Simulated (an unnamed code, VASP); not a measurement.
# Cross-check of W9O (W(110)) between VASP and the unnamed code, part 2 of 2

Aim: how closely do two programs agree when they are given the same cell, functional and k mesh?

VASP 6.6.1 and the unnamed code.

So far: Set-up; the unnamed code: single point, PBE.

## Step 3: VASP: single point, PBE

Level of this step: PBE, no spin polarisation; plane waves and PAW (W, O) (VASP).

The same cell, functional, mesh and smearing now go to VASP, with its own data sets and cutoff.

Lines of VASP's logs that name or quote its potential files are left out.

Contents of INCAR:

```
SYSTEM = W9O
PREC = Normal
ENCUT = 440
EDIFF = 1E-06
NELM = 120
ISMEAR = 1
SIGMA = 0.15
LREAL = Auto
ALGO = Fast
GGA = PE
NBANDS = 112
LASPH = .TRUE.
LORBIT = 11
LWAVE = .FALSE.
LCHARG = .FALSE.
KPAR = 4
NCORE = 2
IDIPOL = 3
LDIPOL = .TRUE.
DIPOL = 0.5 0.5 0.515
LVHAR = .TRUE.
LVACPOTAV = .TRUE.
```

Contents of POSCAR:

```
W9O
1.0
    9.5161750452      0.0000000000      0.0000000000
    4.7580875226      6.7289519054      0.0000000000
    0.0000000000      0.0000000000     19.4859679369
W O
27 3
Selective dynamics
Direct
    0.0000000000      0.0000000000      0.3848923500  F F F
    0.3333333300      0.0000000000      0.3848923500  F F F
    0.6666666700      0.0000000000      0.3848923500  F F F
    0.0000000000      0.3333333300      0.3848923500  F F F
    0.3333333300      0.3333333300      0.3848923500  F F F
    0.6666666700      0.3333333300      0.3848923500  F F F
    0.0000000000      0.6666666700      0.3848923500  F F F
    0.3333333300      0.6666666700      0.3848923500  F F F
    0.6666666700      0.6666666700      0.3848923500  F F F
    0.8344784516      0.3285956996      0.4967623468  T T T
    0.1702591788      0.3285956996      0.4967623468  T T T
    0.5014394949      0.3304543401      0.4970546539  T T T
    0.8347728249      0.6637876801      0.4970546539  T T T
    0.1678117916      0.6619290396      0.4967623468  T T T
    0.5035925088      0.6619290396      0.4967623468  T T T
    0.8369258388      0.9952623696      0.4967623468  T T T
    0.1681061649      0.9971210101      0.4970546539  T T T
    0.5011451216      0.9952623696      0.4967623468  T T T
    0.0062673702      0.9901996794      0.6108497512  T T T
    0.3368662804      0.9901996794      0.6108497512  T T T
    0.6709761547      0.9913810307      0.6069373980  T T T
    0.0043094847      0.3247143607      0.6069373980  T T T
    0.3396007002      0.3235330094      0.6108497512  T T T
    0.6701996204      0.3235330094      0.6108497512  T T T
    0.0035329504      0.6568663494      0.6108497512  T T T
    0.3376428147      0.6580477007      0.6069373980  T T T
    0.6729340402      0.6568663494      0.6108497512  T T T
    0.1222230958      0.0888871384      0.6723551260  T T T
    0.4555564258      0.4222204784      0.6723551260  T T T
    0.7888897658      0.7555538084      0.6723551260  T T T
```

Contents of KPOINTS:

```
Automatic mesh
0
Gamma
4 4 1
0 0 0
```

PAW data sets: W and O (PBE family, release 64).

Run with:

```
$ mpirun -np 8 vasp_std
```

Numbers of over 12 decimals in the logs are rounded to 6 here.

Output:

```text
[banner, memory and clock lines left out]
running    8 mpi-ranks, on    1 nodes
 distrk:  each k-point on    2 cores,    4 groups
 distr:  one band on    2 cores,    1 groups

 POSCAR found type information on POSCAR W O
 POSCAR found :  2 types and      30 ions
 LDA part: xc-table for (Slater+PW92), standard interpolation
 POSCAR, INCAR and KPOINTS ok, starting setup
 FFT: planning ... GRIDC
 FFT: planning ... GRID_SOFT
 FFT: planning ... GRID
 WAVECAR not read
 entering main loop
       N       E                     dE             d eps       ncg     rms          rms(c)
DAV:   1     0.985509773652E+03    0.98551E+03   -0.62448E+04  1576   0.113E+03
DAV:   2    -0.216806972149E+03   -0.12023E+04   -0.11543E+04  2224   0.267E+02
DAV:   3    -0.364955131823E+03   -0.14815E+03   -0.14374E+03  1832   0.952E+01
DAV:   4    -0.376811640788E+03   -0.11857E+02   -0.11642E+02  2536   0.225E+01
DAV:   5    -0.377187663626E+03   -0.37602E+00   -0.37209E+00  2320   0.431E+00    0.101E+02
RMM:   6    -0.356350836995E+03    0.20837E+02   -0.67612E+01  1706   0.190E+01    0.422E+01
RMM:   7    -0.353310304895E+03    0.30405E+01   -0.20744E+01  1767   0.132E+01    0.174E+01
RMM:   8    -0.364126242524E+03   -0.10816E+02   -0.41711E+01  2279   0.108E+01    0.151E+01
RMM:   9    -0.351371924542E+03    0.12754E+02   -0.13126E+01  1940   0.714E+00    0.572E+00
RMM:  10    -0.351791790502E+03   -0.41987E+00   -0.50414E+00  2341   0.406E+00    0.324E+00
RMM:  11    -0.351686042352E+03    0.10575E+00   -0.41952E-01  2093   0.141E+00    0.214E+00
RMM:  12    -0.351687813534E+03   -0.17712E-02   -0.15149E-01  2133   0.776E-01    0.974E-01
RMM:  13    -0.351689157038E+03   -0.13435E-02   -0.86572E-02  2511   0.431E-01    0.426E-01
RMM:  14    -0.351690057323E+03   -0.90029E-03   -0.16353E-02  2455   0.199E-01    0.315E-01
[...]
RMM:  20    -0.351691221948E+03   -0.23755E-03   -0.10391E-04  2255   0.164E-02    0.188E-02
RMM:  21    -0.351691319051E+03   -0.97103E-04   -0.23394E-05  2053   0.814E-03    0.945E-03
RMM:  22    -0.351691502108E+03   -0.18306E-03   -0.22200E-05  2089   0.769E-03    0.120E-02
RMM:  23    -0.351691628363E+03   -0.12626E-03   -0.69809E-06  1512   0.449E-03    0.814E-03
RMM:  24    -0.351691667886E+03   -0.39523E-04   -0.39992E-06  1403   0.325E-03    0.431E-03
RMM:  25    -0.351691692466E+03   -0.24580E-04   -0.25774E-06  1302   0.291E-03    0.202E-03
RMM:  26    -0.351691696561E+03   -0.40953E-05   -0.10216E-06  1190   0.199E-03    0.201E-03
RMM:  27    -0.351691697088E+03   -0.52635E-06   -0.52133E-07  1128   0.147E-03
|                                                                             |
|           W    W    AA    RRRRR   N    N  II  N    N   GGGG   !!!           |
|           W    W   A  A   R    R  NN   N  II  NN   N  G    G  !!!           |
|           W    W  A    A  R    R  N N  N  II  N N  N  G       !!!           |
|           W WW W  AAAAAA  RRRRR   N  N N  II  N  N N  G  GGG   !            |
|           WW  WW  A    A  R   R   N   NN  II  N   NN  G    G                |
|           W    W  A    A  R    R  N    N  II  N    N   GGGG   !!!           |
|                                                                             |
|     Did not find any points to average over, which means that no vacuum     |
|     field-free region was found. Please increase the size of  your cell     |
|     in the dimension of the dipole correction to obtain accurate            |
|     workfunction values.                                                    |
|                                                                             |

   1 F= -.35169170E+03 E0= -.35169427E+03  d E =0.771584E-02
```

OUTCAR, selected parts (step 3):

```text
ion  position               nearest neighbor table
   1  0.000  0.000  0.385-  16 2.69  17 2.70   7 2.75   8 2.75   4 2.75   6 2.75  10 3.11  14 3.15
                             2 3.17   3 3.17
   2  0.333  0.000  0.385-  18 2.69  17 2.70   8 2.75   4 2.75   5 2.75   9 2.75  11 3.11  15 3.15
                             1 3.17   3 3.17
   3  0.667  0.000  0.385-  16 2.70  18 2.70   9 2.75   6 2.75   7 2.75   5 2.75  12 3.12  13 3.15
                             1 3.17   2 3.17
   4  0.000  0.333  0.385-  10 2.70  11 2.70   1 2.75   2 2.75   9 2.75   7 2.75  13 3.12  17 3.15
                             5 3.17   6 3.17
   5  0.333  0.333  0.385-  11 2.69  12 2.70   2 2.75   7 2.75   3 2.75   8 2.75  14 3.11  18 3.15
                             4 3.17   6 3.17
   6  0.667  0.333  0.385-  10 2.69  12 2.70   1 2.75   3 2.75   8 2.75   9 2.75  15 3.11  16 3.15
                             4 3.17   5 3.17
   7  0.000  0.667  0.385-  14 2.69  13 2.70   1 2.75   3 2.75   5 2.75   4 2.75  16 3.11  11 3.15
                             8 3.17   9 3.17
   8  0.333  0.667  0.385-  14 2.70  15 2.70   1 2.75   2 2.75   5 2.75   6 2.75  17 3.12  12 3.15
                             7 3.17   9 3.17
   9  0.667  0.667  0.385-  15 2.69  13 2.70   3 2.75   4 2.75   2 2.75   6 2.75  18 3.11  10 3.15
                             7 3.17   8 3.17
  10  0.834  0.329  0.497-  22 2.68   6 2.69   4 2.70  24 2.73  16 2.73  15 2.73  17 2.74  13 2.76
                             1 3.11  27 3.13   9 3.15  12 3.16  19 3.18  11 3.20
  11  0.170  0.329  0.497-  22 2.68   5 2.69   4 2.70  23 2.73  18 2.73  14 2.73  17 2.74  13 2.76
                             2 3.11  25 3.13   7 3.15  12 3.16  20 3.18  10 3.20
  12  0.501  0.330  0.497-   5 2.70   6 2.70  23 2.72  24 2.72  14 2.74  15 2.74  18 2.76  16 2.76
                            26 3.07   3 3.12  21 3.13   8 3.15  11 3.16  10 3.16
  13  0.835  0.664  0.497-   9 2.70   7 2.70  27 2.72  25 2.72  18 2.74  16 2.74  10 2.76  11 2.76
                            21 3.07   4 3.12  22 3.13   3 3.15  15 3.16  14 3.16
  14  0.168  0.662  0.497-  26 2.68   7 2.69   8 2.70  25 2.73  16 2.73  11 2.73  12 2.74  17 2.76
                             5 3.11  19 3.13   1 3.15  13 3.16  23 3.18  15 3.20
  15  0.504  0.662  0.497-  26 2.68   9 2.69   8 2.70  27 2.73  18 2.73  10 2.73  12 2.74  17 2.76
                             6 3.11  20 3.13   2 3.15  13 3.16  24 3.18  14 3.20
  16  0.837  0.995  0.497-  21 2.68   1 2.69   3 2.70  19 2.73  10 2.73  14 2.73  13 2.74  12 2.76
                             7 3.11  24 3.13   6 3.15  17 3.16  25 3.18  18 3.20
  17  0.168  0.997  0.497-   2 2.70   1 2.70  20 2.72  19 2.72  11 2.74  10 2.74  14 2.76  15 2.76
                            22 3.07   8 3.12  26 3.13   4 3.15  18 3.16  16 3.16
  18  0.501  0.995  0.497-  21 2.68   2 2.69   3 2.70  20 2.73  11 2.73  15 2.73  13 2.74  12 2.76
                             9 3.11  23 3.13   5 3.15  17 3.16  27 3.18  16 3.20
  19  0.006  0.990  0.611-  28 2.09  17 2.72  16 2.73  26 2.73  22 2.75  24 2.76  25 2.76  14 3.13
                            20 3.15  10 3.18  21 3.19
  20  0.337  0.990  0.611-  28 2.09  17 2.72  18 2.73  26 2.73  22 2.75  23 2.76  27 2.76  15 3.13
                            19 3.15  11 3.18  21 3.19
  21  0.671  0.991  0.607-  30 2.04  16 2.68  18 2.68  24 2.73  23 2.73  25 2.75  27 2.75  13 3.07
                            12 3.13  19 3.19  20 3.19
  22  0.004  0.325  0.607-  28 2.04  11 2.68  10 2.68  27 2.73  25 2.73  20 2.75  19 2.75  17 3.07
                            13 3.13  23 3.19  24 3.19
  23  0.340  0.324  0.611-  29 2.09  12 2.72  11 2.73  21 2.73  26 2.75  20 2.76  25 2.76  18 3.13
                            24 3.15  14 3.18  22 3.19
  24  0.670  0.324  0.611-  29 2.09  12 2.72  10 2.73  21 2.73  26 2.75  19 2.76  27 2.76  16 3.13
                            23 3.15  15 3.18  22 3.19
  25  0.004  0.657  0.611-  30 2.09  13 2.72  14 2.73  22 2.73  21 2.75  19 2.76  23 2.76  11 3.13
                            27 3.15  16 3.18  26 3.19
  26  0.338  0.658  0.607-  29 2.04  14 2.68  15 2.68  20 2.73  19 2.73  24 2.75  23 2.75  12 3.07
                            17 3.13  25 3.19  27 3.19
  27  0.673  0.657  0.611-  30 2.09  13 2.72  15 2.73  22 2.73  21 2.75  20 2.76  24 2.76  10 3.13
                            25 3.15  18 3.18  26 3.19
  28  0.122  0.089  0.672-  22 2.04  20 2.09  19 2.09
  29  0.456  0.422  0.672-  26 2.04  23 2.09  24 2.09
  30  0.789  0.756  0.672-  21 2.04  25 2.09  27 2.09

  LATTYP: Found a base centered orthorhombic cell.
 ALAT       =     9.5161750452
 B/A-ratio  =     1.4142135624
 C/A-ratio  =     2.0476680856

 Subroutine GETGRP returns: Found  2 space group operations
 (whereof  1 operations were pure point group operations)

The static configuration has the point symmetry C_1 .
 The point group associated with its full space group is C_1h.

 Found      7 irreducible k-points:

   k-points           NKPTS =      7   k-points in BZ     NKDIM =      7   number of bands    NBANDS=    112

   dimension x,y,z NGX =    50 NGY =   42 NGZ =  100
   dimension x,y,z NGXF=   100 NGYF=   84 NGZF=  200

   ENCUT  =  440.0 eV  32.34 Ry    5.69 a.u.  16.28 14.10 33.33*2*pi/ulx,y,z

   NELECT =     180.0000    total number of electrons

 k-points in reciprocal lattice and weights: Automatic mesh
   0.00000000  0.00000000  0.00000000       0.062
   0.25000000  0.00000000  0.00000000       0.250
   0.50000000  0.00000000  0.00000000       0.125
   0.00000000  0.25000000  0.00000000       0.125
   0.50000000  0.25000000  0.00000000       0.125
  -0.25000000  0.25000000  0.00000000       0.250
   0.00000000  0.50000000  0.00000000       0.062

 dipolmoment           0.000000      0.000000      0.035002 electrons x Angstroem

 average (electrostatic) potential at core
       1 -45.9568       2 -45.9568       3 -45.9049       4 -45.9049       5 -45.9568
       6 -45.9568       7 -45.9568       8 -45.9049       9 -45.9568      10 -46.0060
      11 -46.0060      12 -46.0970      13 -46.0970      14 -46.0060      15 -46.0060
      16 -46.0060      17 -46.0970      18 -46.0060      19 -46.2430      20 -46.2430
      21 -46.1298      22 -46.1298      23 -46.2430      24 -46.2430      25 -46.2430
      26 -46.1298      27 -46.2430      28 -77.1708      29 -77.1708      30 -77.1708

 E-fermi :  -0.3076

 k-point     1 :       0.0000    0.0000    0.0000
  band No.  band energies     occupation
    ...
     86      -0.5387      2.05165
     87      -0.5204      2.06213
     88      -0.4683      2.06206
     89      -0.4359      2.00578
     90      -0.4359      2.00577
     91      -0.1160     -0.07012
     92      -0.1160     -0.07012
     93       0.1082     -0.00063
     94       0.2930     -0.00000
     95       0.2930     -0.00000
    ...

 k-point     2 :       0.2500    0.0000    0.0000
  band No.  band energies     occupation
    ...
     86      -0.6315      2.00925
     87      -0.4794      2.06874
     88      -0.3868      1.76980
     89      -0.3443      1.40076
     90      -0.3308      1.25823
     91      -0.1777     -0.01031
     92      -0.0634     -0.04354
     93      -0.0321     -0.02613
     94       0.1033     -0.00074
     95       0.1484     -0.00015
    ...

 k-point     3 :       0.5000    0.0000    0.0000
  band No.  band energies     occupation
    ...
     85      -0.7190      2.00073
     86      -0.5720      2.03182
     87      -0.5720      2.03182
     88      -0.2920      0.82505
     89      -0.2920      0.82501
     90      -0.1586     -0.04889
     91      -0.1586     -0.04890
     92      -0.0628     -0.04315
     93      -0.0382     -0.02914
     94      -0.0382     -0.02914
    ...

  Total      -42.9251494    -19.0927890     -1.4204861      0.0000000     -0.4314608      0.0000000
  in kB      -55.1176342    -24.5159161     -1.8239618      0.0000000     -0.5540132      0.0000000
  external PRESSURE =     -27.1525040 kB  Pullay stress =       0.0000000 kB

  energy-cutoff  :      440.00
  volume of cell :     1247.76
      direct lattice vectors                 reciprocal lattice vectors
     9.516175045  0.000000000  0.000000000     0.105084238 -0.074305777  0.000000000
     4.758087523  6.728951905  0.000000000     0.000000000  0.148611554  0.000000000
     0.000000000  0.000000000 19.485967937     0.000000000  0.000000000  0.051318980

 POSITION                                       TOTAL-FORCE (eV/Angst)
 -----------------------------------------------------------------------------------
      0.00000      0.00000      7.50000         0.069086      0.001456     -0.107369
      3.17206      0.00000      7.50000        -0.069086      0.001456     -0.107369
      6.34412      0.00000      7.50000         0.000000      0.037076      0.264521
      1.58603      2.24298      7.50000         0.000000      0.037076      0.264521
      4.75809      2.24298      7.50000         0.069086      0.001456     -0.107369
      7.93015      2.24298      7.50000        -0.069086      0.001456     -0.107369
      3.17206      4.48597      7.50000        -0.069086      0.001456     -0.107369
      6.34412      4.48597      7.50000         0.000000      0.037076      0.264521
      9.51618      4.48597      7.50000         0.069086      0.001456     -0.107369
      9.50453      2.21110      9.67990         0.014171      0.001207      0.004813
      3.18370      2.21110      9.67990        -0.014171      0.001207      0.004813
      6.34412      2.22361      9.68559         0.000000     -0.005090     -0.015887
     11.10220      4.46660      9.68559         0.000000     -0.005090     -0.015887
      4.74644      4.45409      9.67990         0.014171      0.001207      0.004813
      7.94179      4.45409      9.67990        -0.014171      0.001207      0.004813
     12.69988      6.69707      9.67990        -0.014171      0.001207      0.004813
      6.34412      6.70958      9.68559         0.000000     -0.005090     -0.015887
      9.50453      6.69707      9.67990         0.014171      0.001207      0.004813
      4.77110      6.66301     11.90300         0.006831     -0.013506     -0.016068
      7.91714      6.66301     11.90300        -0.006831     -0.013506     -0.016068
     11.10220      6.67096     11.82676        -0.000000     -0.021701     -0.001647
      1.58603      2.18499     11.82676        -0.000000     -0.021701     -0.001647
      4.77110      2.17704     11.90300         0.006831     -0.013506     -0.016068
      7.91714      2.17704     11.90300        -0.006831     -0.013506     -0.016068
      3.15905      4.42002     11.90300        -0.006831     -0.013506     -0.016068
      6.34412      4.42797     11.82676        -0.000000     -0.021701     -0.001647
      9.52919      4.42002     11.90300         0.006831     -0.013506     -0.016068
      1.58603      0.59812     13.10149         0.000000      0.011401     -0.009742
      6.34412      2.84110     13.10149         0.000000      0.011401     -0.009742
     11.10220      5.08409     13.10149         0.000000      0.011401     -0.009742
 -----------------------------------------------------------------------------------
    total drift:                                0.000085     -0.014417      0.008802

  FREE ENERGIE OF THE ION-ELECTRON SYSTEM (eV)
  ---------------------------------------------------
  free  energy   TOTEN  =      -351.6916970875 eV

  energy  without entropy=     -351.6994129320  energy(sigma->0) =     -351.69426904

 vacuum level on the upper side and lower side of the slab         4.686         4.585

 total charge
# of ion       s       p       d       tot
------------------------------------------
    1        0.678   0.531   4.062   5.271
    2        0.678   0.531   4.062   5.271
    3        0.677   0.530   4.066   5.273
    4        0.677   0.530   4.066   5.273
    5        0.678   0.531   4.062   5.271
    6        0.678   0.531   4.062   5.271
    7        0.678   0.531   4.062   5.271
    8        0.677   0.530   4.066   5.273
    9        0.678   0.531   4.062   5.271
   10        0.685   0.708   4.230   5.623
   11        0.685   0.708   4.230   5.623
   12        0.683   0.723   4.192   5.598
   13        0.683   0.723   4.192   5.598
   14        0.685   0.708   4.230   5.623
   15        0.685   0.708   4.230   5.623
   16        0.685   0.708   4.230   5.623
   17        0.683   0.723   4.192   5.598
   18        0.685   0.708   4.230   5.623
   19        0.657   0.609   4.099   5.365
   20        0.657   0.609   4.099   5.365
   21        0.667   0.624   4.181   5.472
   22        0.667   0.624   4.181   5.472
   23        0.657   0.609   4.099   5.365
   24        0.657   0.609   4.099   5.365
   25        0.657   0.609   4.099   5.365
   26        0.667   0.624   4.181   5.472
   27        0.657   0.609   4.099   5.365
   28        1.590   3.402   0.000   4.992
   29        1.590   3.402   0.000   4.992
   30        1.590   3.402   0.000   4.992
--------------------------------------------------
tot         22.967  26.925 111.664 161.556

[... 3 further parts left out ...]
```

This run has no spin polarisation, although W can carry a moment.

## Step 4: Side by side

Known differences besides the PAW data sets themselves: the data sets hold 396 valence electrons in the unnamed code (default PAW (the set named soft_2) files) and 180 in VASP; the cutoff is 420 eV in the unnamed code and 440 eV in VASP (PREC = Normal, projectors in real space). Total energies have different zeros and are not compared.

Both answers:

| quantity | unnamed code | VASP | difference |
| --- | --- | --- | --- |
| work function, lower of the two faces (eV) | 4.88 | 4.89 | -0.01 |
| work function, higher of the two faces (eV) | 4.97 | 4.99 | -0.03 |

Forces on 10 of the 30 atoms, picked by the larger force of the two programs (eV/Å; atoms numbered as in POSCAR):

| atom | unnamed code x, y, z | VASP x, y, z |
| --- | --- | --- |
| W1 | 0.068, 0.001, -0.305 | 0.069, 0.001, -0.107 |
| W2 | -0.068, 0.001, -0.305 | -0.069, 0.001, -0.107 |
| W3 | 0.000, 0.038, 0.070 | 0.000, 0.037, 0.265 |
| W4 | 0.000, 0.038, 0.070 | 0.000, 0.037, 0.265 |
| W5 | 0.068, 0.001, -0.305 | 0.069, 0.001, -0.107 |
| W6 | -0.068, 0.001, -0.305 | -0.069, 0.001, -0.107 |
| W7 | -0.068, 0.001, -0.305 | -0.069, 0.001, -0.107 |
| W8 | 0.000, 0.038, 0.070 | 0.000, 0.037, 0.265 |
| W9 | 0.068, 0.001, -0.305 | 0.069, 0.001, -0.107 |
| W26 | 0.000, -0.120, 0.232 | 0.000, -0.022, -0.002 |

The forces differ by 95 meV/Å r.m.s., which is 159.9 % of the r.m.s. force of 0.06 eV/Å (both taken over all components, held atoms included).

## Step 5: Summary of results

| Item | Value |
| --- | --- |
| r.m.s. force difference (single point, PBE) | 95 meV/Å |

**Reading.** The r.m.s. force difference is 95 meV/Å (single point, PBE), beyond the 12 meV/Å picked in this series as the mark of a large difference. No further run finished for the single point, PBE pair; the unlike valence counts (396 against 180 electrons) are a candidate cause, untested here. 2 further runs on this material are not shown. Differences of this kind measure data sets and numerical settings, not the functional's error against experiment.

[Lines on the potential files, build, host, timing and source positions are cut from VASP's logs without a mark.]

[Logs are printed without paths, hosts, clocks, repeated set-up lines and the standing remarks that a program may print on its own settings, such as how far it seeks lower states.]

[Hosts, paths, dates, database ids (printed as entryN), source tags and the programs' standing remarks are cut or masked in the printed files.]
